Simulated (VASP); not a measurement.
# Which magnetic order does La2Fe2Se2O3 take?

Aim: compare collinear orders of La2Fe2Se2O3. The start is a computed cell from the Materials Project.

Method: PBEsol, DFT+U (Fe d 4.5 eV), spin-polarised, from parallel moments; plane waves and PAW (La, Fe, Se, O), in the first sound run; inputs show where later runs differ, in VASP 6.6.1.

### Step 1. Set-up

Symmetry: I4/mmm, No. 139, tetragonal system. Conventional cell: a = 4.122 Å, b = 4.122 Å, c = 18.979 Å, α = 90.00°, β = 90.00°, γ = 90.00°. La has 4 O at 2.39 Å and 4 Se at 3.36 Å nearest. Fe has 2 O at 2.06 Å and 4 Se at 2.77 Å nearest. Se has 4 Fe at 2.77 Å and 4 La at 3.36 Å nearest. Nearest to O lie 4 Fe at 2.06 Å. Nearest to O lie 4 La at 2.39 Å. Farther neighbours and most contacts between anions are not listed.

Structure file:

```
La Fe Se O
1.0
    -2.06082    2.06084    9.48949
     2.06082   -2.06084    9.48949
     2.06082    2.06084   -9.48949
La Fe Se O
2 2 2 3
Direct
  0.31367 0.31367 0.00000
  0.68633 0.68633 0.00000
  0.00000 0.50000 0.50000
  0.50000 0.00000 0.50000
  0.90215 0.90215 0.00000
  0.09785 0.09785 0.00000
  0.50000 0.50000 0.00000
  0.25000 0.75000 0.50000
  0.75000 0.25000 0.50000
```

### Step 2. Magnetic order, 9 atoms, start order ferro

Each run starts from other signs of the moments at the same geometry and cutoff; gentle mixing helps it keep them. Any wave vector in a name is a fraction of the reciprocal vectors of the first cell as typed.

File INCAR:

```
SYSTEM = La2Fe2Se2O3
PREC = Normal
ENCUT = 480
EDIFF = 1E-06
NELM = 150
ISMEAR = -1
SIGMA = 0.1
LREAL = .FALSE.
ALGO = Normal
GGA = PS
NBANDS = 47
ISPIN = 2
MAGMOM = 0 0 4 4 0 0 0 0 0
LDAU = .TRUE.
LDAUTYPE = 2
LDAUL = -1 2 -1 -1
LDAUU = 0 4.5 0 0
LDAUJ = 0 0 0 0
LDAUPRINT = 1
LASPH = .TRUE.
LMAXMIX = 6
AMIX = 0.2
BMIX = 1E-04
AMIX_MAG = 0.8
BMIX_MAG = 1E-04
LORBIT = 11
LWAVE = .FALSE.
LCHARG = .TRUE.
KPAR = 4
```

File POSCAR:

```
La2Fe2Se2O3
1.0
   -2.0608245057      2.0608395062      9.4894935136
    2.0608245057     -2.0608395062      9.4894935136
    2.0608245057      2.0608395062     -9.4894935136
La Fe Se O
2 2 2 3
Direct
    0.3136675000      0.3136675000      0.0000000000
    0.6863325000      0.6863325000      0.0000000000
    0.0000000000      0.5000000000      0.5000000000
    0.5000000000      0.0000000000      0.5000000000
    0.9021490000      0.9021490000      0.0000000000
    0.0978510000      0.0978510000      0.0000000000
    0.5000000000      0.5000000000      0.0000000000
    0.2500010000      0.7500010000      0.5000000000
    0.7499990000      0.2499990000      0.5000000000
```

File KPOINTS:

```
Automatic mesh
0
Gamma
10 10 10
0 0 0
```

PAW data sets: La, Fe, Se and O (PBE family, release 64).

On the command line:

```bash
mpirun -np 4 vasp_std
```

What it wrote:

```text
[banner, memory and clock lines left out]
running    4 mpi-ranks, on    1 nodes
[...]
|                                                                             |
|               ----> ADVICE to this user running VASP <----                  |
|                                                                             |
|     You enforced a specific xc type in the INCAR file but a different       |
|     [... a line on the potential file left out ...]
|     I HOPE YOU KNOW WHAT YOU ARE DOING!                                     |
|                                                                             |

|                                                                             |
|           W    W    AA    RRRRR   N    N  II  N    N   GGGG   !!!           |
|           W    W   A  A   R    R  NN   N  II  NN   N  G    G  !!!           |
|           W    W  A    A  R    R  N N  N  II  N N  N  G       !!!           |
|           W WW W  AAAAAA  RRRRR   N  N N  II  N  N N  G  GGG   !            |
|           WW  WW  A    A  R   R   N   NN  II  N   NN  G    G                |
|           W    W  A    A  R    R  N    N  II  N    N   GGGG   !!!           |
|                                                                             |
|     Inconsistent Bravais lattice types found for crystalline and            |
|     reciprocal lattice:                                                     |
|                                                                             |
|        Crystalline: body-centered tetragonal                                |
|        Reciprocal : face-centered orthorhombic                              |
|                    (instead of body-centered tetragonal)                    |
|                                                                             |
|     In most cases this is due to inaccuracies in the specification of       |
|     the crytalline lattice vectors.                                         |
|                                                                             |
|     Suggested SOLUTIONS:                                                    |
|      ) Refine the lattice parameters of your structure,                     |
|      ) and/or try changing SYMPREC.                                         |
|                                                                             |

 LDA part: xc-table for (Slater+PW92), standard interpolation
|                                                                             |
|     EEEEEEE  RRRRRR   RRRRRR   OOOOOOO  RRRRRR      ###     ###     ###     |
|     E        R     R  R     R  O     O  R     R     ###     ###     ###     |
|     E        R     R  R     R  O     O  R     R     ###     ###     ###     |
|     EEEEE    RRRRRR   RRRRRR   O     O  RRRRRR       #       #       #      |
|     E        R   R    R   R    O     O  R   R                               |
|     E        R    R   R    R   O     O  R    R      ###     ###     ###     |
|     EEEEEEE  R     R  R     R  OOOOOOO  R     R     ###     ###     ###     |
|                                                                             |
|     IBZKPT: not all point group operations associated with the symmetry     |
|     operators of the crystalline lattice are members of the point group     |
|     of the reciprocal lattice.                                              |
|                                                                             |
|       ---->  I REFUSE TO CONTINUE WITH THIS SICK JOB ... BYE!!! <----       |
|                                                                             |

1
1
1
1
```

Elapsed: 4.6 s, on 4 MPI ranks of Intel Xeon 6975P-C (Granite Rapids), shared host.

The logs omit lines about the potential files and the build; timing stands in the text.

The input was rejected at the start.

VASP's message: “IBZKPT: not all point group operations associated with the symmetry operators of the crystalline lattice are members of the point group”. No number of this run is used.

### Step 3. Magnetic order, 9 atoms, start order ferro (run 2)

INCAR: that of step 2 with these lines changed.

```diff
@@ -29 +29,2 @@
 KPAR = 4
+SYMPREC = 1E-04
```

POSCAR is that of step 2.

KPOINTS is that of step 2.

On the command line:

```bash
mpirun -np 4 vasp_std
```

What it wrote:

```text
[banner, memory and clock lines left out]
running    4 mpi-ranks, on    1 nodes
 distrk:  each k-point on    1 cores,    4 groups
 distr:  one band on    1 cores,    1 groups

 POSCAR found type information on POSCAR LaFeSeO
 POSCAR found :  4 types and       9 ions
|                                                                             |
|               ----> ADVICE to this user running VASP <----                  |
|                                                                             |
|     You enforced a specific xc type in the INCAR file but a different       |
|     [... a line on the potential file left out ...]
|     I HOPE YOU KNOW WHAT YOU ARE DOING!                                     |
|                                                                             |

 LDA part: xc-table for (Slater+PW92), standard interpolation
 POSCAR, INCAR and KPOINTS ok, starting setup
 FFT: planning ... GRIDC
 FFT: planning ... GRID_SOFT
 FFT: planning ... GRID
 WAVECAR not read
 WARNING: random wavefunctions but no delay for mixing, default for NELMDL
 entering main loop
       N       E                     dE             d eps       ncg     rms          rms(c)
DAV:   1     0.768648165103E+03    0.76865E+03   -0.25144E+04 19376   0.190E+03
DAV:   2     0.156958443866E+03   -0.61169E+03   -0.56352E+03 21494   0.397E+02
DAV:   3    -0.412854759606E+02   -0.19824E+03   -0.18887E+03 27149   0.215E+02
DAV:   4    -0.752199165056E+02   -0.33934E+02   -0.32307E+02 33440   0.905E+01
DAV:   5    -0.787281878212E+02   -0.35083E+01   -0.33716E+01 34914   0.299E+01    0.291E+01
DAV:   6    -0.746144840849E+02    0.41137E+01   -0.26405E+02 33610   0.880E+01    0.586E+01
DAV:   7    -0.645047098850E+02    0.10110E+02   -0.91262E+01 32361   0.895E+01    0.179E+01
DAV:   8    -0.654632210589E+02   -0.95851E+00   -0.20077E+01 33952   0.254E+01    0.132E+01
DAV:   9    -0.652799749840E+02    0.18325E+00   -0.11149E+01 34984   0.237E+01    0.102E+01
DAV:  10    -0.659571826405E+02   -0.67721E+00   -0.31336E+00 34561   0.103E+01    0.965E+00
DAV:  11    -0.661212124484E+02   -0.16403E+00   -0.23982E+00 34137   0.926E+00    0.538E+00
DAV:  12    -0.661518082031E+02   -0.30596E-01   -0.23252E-01 29328   0.514E+00    0.354E+00
DAV:  13    -0.660967449785E+02    0.55063E-01   -0.49362E-01 31688   0.658E+00    0.137E+00
DAV:  14    -0.661273184483E+02   -0.30573E-01   -0.17923E-01 31336   0.261E+00    0.990E-01
DAV:  15    -0.661239492510E+02    0.33692E-02   -0.38756E-02 34624   0.127E+00    0.699E-01
DAV:  16    -0.661421114985E+02   -0.18162E-01   -0.93000E-02 32768   0.209E+00    0.715E-01
DAV:  17    -0.661381599595E+02    0.39515E-02   -0.52025E-02 33218   0.133E+00    0.445E-01
DAV:  18    -0.661402031078E+02   -0.20431E-02   -0.14244E-02 33488   0.775E-01    0.284E-01
DAV:  19    -0.661391688057E+02    0.10343E-02   -0.35608E-03 33746   0.616E-01    0.136E-01
DAV:  20    -0.661391270886E+02    0.41717E-04   -0.31761E-03 34408   0.310E-01    0.612E-02
DAV:  21    -0.661392264028E+02   -0.99314E-04   -0.52694E-04 33648   0.147E-01    0.445E-02
DAV:  22    -0.661392301440E+02   -0.37412E-05   -0.13349E-04 34080   0.934E-02    0.266E-02
DAV:  23    -0.661392434702E+02   -0.13326E-04   -0.84735E-05 35496   0.569E-02    0.228E-02
DAV:  24    -0.661392438358E+02   -0.36564E-06   -0.18775E-05 33448   0.408E-02    0.191E-02
DAV:  25    -0.661392433196E+02    0.51621E-06   -0.39095E-05 34712   0.347E-02    0.754E-03
DAV:  26    -0.661392455673E+02   -0.22477E-05   -0.91702E-06 31256   0.282E-02    0.623E-03
DAV:  27    -0.661392464354E+02   -0.86813E-06   -0.37036E-06 23672   0.131E-02
   1 F= -.66139246E+02 E0= -.66139145E+02  d E =-.201965E-03  mag=     7.9999
```

Elapsed: 14 min, on 4 MPI ranks; peak memory 5.4 GiB.

(Continued in part 2 of 3.)

[Lines on the potential files, build, host, timing and source positions are cut from VASP's logs without a mark.]

[Logs are printed without paths, hosts, clocks, repeated set-up lines and the standing remarks that a program may print on its own settings, such as how far it seeks lower states.]

[Hosts, paths, dates, database ids (printed as entryN), source tags and the programs' standing remarks are cut or masked in the printed files.]

[Runs that stopped without an error message from VASP are left out.]

[In band tables of VASP the shares of atoms and orbitals are scaled to a sum of 1 inside the atoms' spheres.]
